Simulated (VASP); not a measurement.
Given:

```xyz
3
Lattice="0.0000 2.1597 2.2144 2.1219 0.0000 2.2144 2.1219 2.1597 0.0000" Properties=species:S:1:pos:R:3 pbc="T T T"
Be     1.0609     1.0798     1.1072
Be     3.1828     3.2395     3.3216
C      0.0552     0.0000     0.0000
```

Computed with PBE GGA, VASP's PBE PAW potentials (set 64) (plane waves; VASP). Numerical set-up: 520 eV cut-off, 8×8×8 Γ-centred mesh, Gaussian smearing of 0.050 eV, potentials Be C.

Problem. Give the stress tensor in GPa (positive for a compressed cell).

Solution. 
```
 11.71    0.00    0.00
  0.00    2.12    0.00
  0.00    0.00  -11.92
```
The pressure is its mean diagonal, 0.64 GPa.

The compound is Be2C in the antifluorite structure. The cell was not relaxed at this level, atoms are displaced from their ideal sites.
